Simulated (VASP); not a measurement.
VASP 6.6.1 run: Sr₂C

INCAR

```
GGA = PS
EDIFFG = -5E-3
EDIFF = 1E-7
ENCUT = 600
SIGMA = 0.02
LWAVE = .FALSE.
ISIF = 3
NSW = 30
ISMEAR = -1
IBRION = 2
NELECT = 18
PREC = Accurate
LREAL = .FALSE.
LCHARG = .FALSE.
NELM = 77
NBANDS = 19
LASPH = .TRUE.
```

KPOINTS

```
KPOINTS created by Atomic Simulation Environment
0
Gamma
6 6 6
0 0 0
```

POSCAR

```
C  Sr
 1.0000000000000000
     0.0000000000000000    3.3700852212401462    3.3700852212401462
     3.3700852212401462    0.0000000000000000    3.3700852212401462
     3.3700852212401462    3.3700852212401462    0.0000000000000000
 C   Sr
   1   2
Cartesian
  0.0000000000000000 -0.0000000000000000 -0.0000000000000000
  1.6850426106200731  1.6850426106200731  1.6850426106200731
  5.0551278318602195  5.0551278318602195  5.0551278318602195
```

The recommended PBE PAW datasets give the neutral cell 24 valence electrons.

Command

```
mpirun -np 1 vasp_std
```

OSZICAR

```
N       E                     dE             d eps       ncg     rms          rms(c)
DAV:   1     0.843657271274E+02    0.84366E+02   -0.88198E+03   608   0.925E+02
DAV:   2    -0.944173074200E+01   -0.93807E+02   -0.91187E+02   716   0.204E+02
DAV:   3    -0.153652017892E+02   -0.59235E+01   -0.58907E+01  1050   0.403E+01
DAV:   4    -0.154804246638E+02   -0.11522E+00   -0.11519E+00   836   0.547E+00
DAV:   5    -0.154841827856E+02   -0.37581E-02   -0.37580E-02   956   0.632E-01    0.118E+01
DAV:   6    -0.154003061186E+02    0.83877E-01   -0.66808E+00   648   0.970E+00    0.518E+00
DAV:   7    -0.130675685696E+02    0.23327E+01   -0.28036E+00   683   0.881E+00    0.215E+00
DAV:   8    -0.131031931907E+02   -0.35625E-01   -0.47314E-01   855   0.315E+00    0.175E+00
DAV:   9    -0.131431936968E+02   -0.40001E-01   -0.13539E-01   719   0.235E+00    0.113E+00
DAV:  10    -0.131299379222E+02    0.13256E-01   -0.13861E-02   763   0.862E-01    0.593E-01
...
   6 F= -.42839333E+02 E0= -.42837458E+02  d E =-.297076E+02
       N       E                     dE             d eps       ncg     rms          rms(c)
DAV:   1    -0.439923317827E+02   -0.11530E+01   -0.17425E+01   710   0.290E+01    0.587E+01
DAV:   2    -0.433922886069E+02    0.60004E+00   -0.17343E+00   805   0.931E+00    0.323E+01
DAV:   3    -0.431872264138E+02    0.20506E+00   -0.82062E-01   970   0.537E+00    0.262E+00
DAV:   4    -0.431852813670E+02    0.19450E-02   -0.22661E-02   678   0.130E+00    0.195E+00
DAV:   5    -0.431930569162E+02   -0.77755E-02   -0.10511E-02   898   0.565E-01    0.141E+00
DAV:   6    -0.431929692979E+02    0.87618E-04   -0.64492E-04   667   0.190E-01    0.115E-01
DAV:   7    -0.431929680886E+02    0.12092E-05   -0.62805E-05   863   0.542E-02    0.707E-02
   7 F= -.43192968E+02 E0= -.43192716E+02  d E =-.503546E-03
```

Standard output (part)

```
POSCAR found type information on POSCAR C Sr
 POSCAR found :  2 types and       3 ions
 LDA part: xc-table for (Slater+PW92), standard interpolation
 POSCAR, INCAR and KPOINTS ok, starting setup
 WAVECAR not read
 entering main loop
 the old and the new charge density differ
    0.118E+01
 curvature:   0.00 expect dE= 0.000E+00 dE for cont linesearch  0.000E+00
 search vector abs. value=  0.384E+02
 bond charge predicted
 trial-energy change:   -4.560998  1 .order   56.215083  -38.409184  150.839350
 bond charge predicted
 curvature:  -0.10 expect dE=-0.466E+01 dE for cont linesearch -0.466E+01
 ZBRENT: interpolating
 opt :   0.3766  next Energy=   -25.374183 (dE=-0.122E+02)
 bond charge predicted
 curvature:  -0.08 expect dE=-0.358E+01 dE for cont linesearch -0.358E+01
 ZBRENT: bisectioning
 opt :   0.6883  next Energy=   -43.040520 (dE=-0.299E+02)
 bond charge predicted
 curvature:  -0.29 expect dE=-0.877E+00 dE for cont linesearch -0.877E+00
 ZBRENT: interpolating
 opt :   0.7792  next Energy=   -43.366564 (dE=-0.302E+02)
 bond charge predicted
 curvature:  -0.19 expect dE=-0.661E+00 dE for cont linesearch -0.661E+00
 ZBRENT: interpolating
 opt :   0.7322  next Energy=   -43.025232 (dE=-0.299E+02)
 bond charge predicted
 hard stop encountered!  aborting job ...
|     The electronic self-consistency was not achieved in the given           |
|     number of steps (NELM). The forces and other quantities evaluated       |
...
```

```csv
ionic step,ΔE (meV/atom),volume (Å³),largest force (eV/Å),pressure (GPa),electronic steps
1,0.0,76.55,0.000,-59.06,18
2,-1520.3,12.48,0.000,1422.83,14
3,-2865.6,57.29,0.000,-86.29,25
4,-5684.5,43.64,0.000,-112.21,12
5,-9884.9,24.90,0.000,-51.36,12
6,-9902.5,20.68,0.000,66.00,10
7,-10020.4,22.79,0.000,-5.63,7
```

It was cut off at its time limit.

The fault: wrong number of electrons.

The run took about 5.1 min on one core of a shared host (Intel Xeon Platinum 8488C) and held 0.31 GiB at most.
